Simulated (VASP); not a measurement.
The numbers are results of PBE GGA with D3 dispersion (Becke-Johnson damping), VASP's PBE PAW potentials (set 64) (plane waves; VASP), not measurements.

VASP input:

File KPOINTS:
```
Automatic mesh
0
Gamma
12 12 12
0 0 0
```

### POSCAR
```
ZrN
1.0
  0.0000000000   2.2900000000   2.2900000000
  2.2900000000   0.0000000000   2.2900000000
  2.2900000000   2.2900000000   0.0000000000
Zr N
1 1
direct
  0.0000000000   0.0000000000   0.0000000000
  0.5000000000   0.5000000000   0.5000000000
```

INCAR:
```
SYSTEM = ZrN
PREC = Accurate; ENCUT = 520; LREAL = .FALSE.
LASPH = .TRUE.
EDIFF = 1E-6; NELM = 100; ALGO = Normal
LMAXMIX = 4
ISMEAR = 1; SIGMA = 0.1
GGA = PE; IVDW = 12
IBRION = 2; NSW = 60; ISIF = 3
EDIFFG = -0.01
LWAVE = .FALSE.; LCHARG = .FALSE.
```

POTCAR, in this order: Zr_sv N (PBE.64 set). Program: vasp_std.

Output

**OSZICAR**
```
       N       E                     dE             d eps       ncg     rms          rms(c)
DAV:   1     0.133060719104E+03    0.13306E+03   -0.95782E+03  1728   0.141E+03
DAV:   2    -0.168527473069E+02   -0.14991E+03   -0.14189E+03  2068   0.373E+02
DAV:   3    -0.235521468422E+02   -0.66994E+01   -0.65504E+01  2384   0.767E+01
DAV:   4    -0.238330277239E+02   -0.28088E+00   -0.27876E+00  2364   0.140E+01
DAV:   5    -0.238377999538E+02   -0.47722E-02   -0.47717E-02  2340   0.171E+00    0.223E+01
DAV:   6    -0.204626585904E+02    0.33751E+01   -0.17615E+01  2108   0.338E+01    0.932E+00
DAV:   7    -0.203969803557E+02    0.65678E-01   -0.11624E+00  2244   0.863E+00    0.640E+00
DAV:   8    -0.203843826023E+02    0.12598E-01   -0.22839E-01  2020   0.427E+00    0.103E+00
DAV:   9    -0.203761908049E+02    0.81918E-02   -0.66822E-02  2216   0.165E+00    0.431E-01
DAV:  10    -0.203758364546E+02    0.35435E-03   -0.44431E-03  1964   0.749E-01    0.211E-01
DAV:  11    -0.203758239574E+02    0.12497E-04   -0.33551E-04  2036   0.205E-01    0.355E-02
DAV:  12    -0.203758200683E+02    0.38892E-05   -0.59021E-06  2300   0.270E-02    0.621E-03
DAV:  13    -0.203758202173E+02   -0.14905E-06   -0.29424E-07  1176   0.581E-03
   1 F= -.21230672E+02 E0= -.21230925E+02  d E =-.212307E+02
       N       E                     dE             d eps       ncg     rms          rms(c)
DAV:   1    -0.204721982254E+02   -0.96378E-01   -0.48106E+00  1740   0.261E+01    0.508E+00
DAV:   2    -0.203522562924E+02    0.11994E+00   -0.25915E-01  1752   0.630E+00    0.152E+00
DAV:   3    -0.203300401851E+02    0.22216E-01   -0.16208E-01  2504   0.366E+00    0.722E-01
DAV:   4    -0.203323565342E+02   -0.23163E-02   -0.26722E-03  2100   0.638E-01    0.396E-01
DAV:   5    -0.203345846559E+02   -0.22281E-02   -0.19089E-03  2724   0.263E-01    0.150E-01
DAV:   6    -0.203351742702E+02   -0.58961E-03   -0.86700E-04  2800   0.200E-01    0.255E-02
DAV:   7    -0.203351754089E+02   -0.11388E-05   -0.81447E-06  1980   0.337E-02    0.117E-02
DAV:   8    -0.203351786604E+02   -0.32514E-05   -0.21134E-06  1396   0.205E-02    0.317E-03
DAV:   9    -0.203351785768E+02    0.83522E-07   -0.21413E-07   928   0.654E-03
   2 F= -.21223259E+02 E0= -.21223502E+02  d E =0.741277E-02
       N       E                     dE             d eps       ncg     rms          rms(c)
DAV:   1    -0.204210359747E+02   -0.85857E-01   -0.19453E+00  1744   0.168E+01    0.314E+00
DAV:   2    -0.203754041087E+02    0.45632E-01   -0.11855E-01  1772   0.420E+00    0.991E-01
DAV:   3    -0.203655195516E+02    0.98846E-02   -0.61917E-02  2488   0.232E+00    0.438E-01
DAV:   4    -0.203663397579E+02   -0.82021E-03   -0.10376E-03  2060   0.407E-01    0.235E-01
DAV:   5    -0.203671404467E+02   -0.80069E-03   -0.67979E-04  2716   0.154E-01    0.101E-01
DAV:   6    -0.203673734974E+02   -0.23305E-03   -0.37247E-04  2788   0.128E-01    0.171E-02
DAV:   7    -0.203673731359E+02    0.36143E-06   -0.31987E-06  1928   0.220E-02
   3 F= -.21233994E+02 E0= -.21234243E+02  d E =-.332146E-02
```

File OUTCAR:
```
------------------------ aborting loop because EDIFF is reached ----------------------------------------
 Edisp (eV)   -0.86662
  FORCE on cell =-STRESS in cart. coord.  units (eV):
  Direction    XX          YY          ZZ          XY          YZ          ZX
  --------------------------------------------------------------------------------------
  Total       0.00089     0.00089     0.00089     0.00000     0.00000     0.00000
  in kB       0.06035     0.06035     0.06035     0.00000     0.00000     0.00000
  external pressure =        0.06 kB  Pullay stress =        0.00 kB
  volume of cell :       23.71
      direct lattice vectors                 reciprocal lattice vectors
     0.000000000  2.280046610  2.280046610    -0.219293763  0.219293763  0.219293763
     2.280046610  0.000000000  2.280046610     0.219293763 -0.219293763  0.219293763
     2.280046610  2.280046610 -0.000000000     0.219293763  0.219293763 -0.219293763
  FREE ENERGIE OF THE ION-ELECTRON SYSTEM (eV)
  ---------------------------------------------------
  free  energy   TOTEN  =       -21.2339936443 eV

  energy  without entropy=      -21.2347410671  energy(sigma->0) =      -21.23424279

 reached required accuracy - stopping structural energy minimisation
```
(Selected blocks of OUTCAR.)

**CONTCAR**
```
ZrN
   1.00000000000000
     0.0000000000000000    2.2800466097684717    2.2800466097684717
     2.2800466097684717    0.0000000000000000    2.2800466097684717
     2.2800466097684717    2.2800466097684717   -0.0000000000000000
  Zr              N
     1     1
Direct
     0.0000000000000000    0.0000000000000000    0.0000000000000000
     0.5000000000000000    0.5000000000000000    0.5000000000000000
```

The compound is ZrN in the rock salt structure. This run relaxes it. Symmetry was kept, so distortions that lower it aren't found. The electron count is odd and the run is not spin-polarised, which forces a metal.
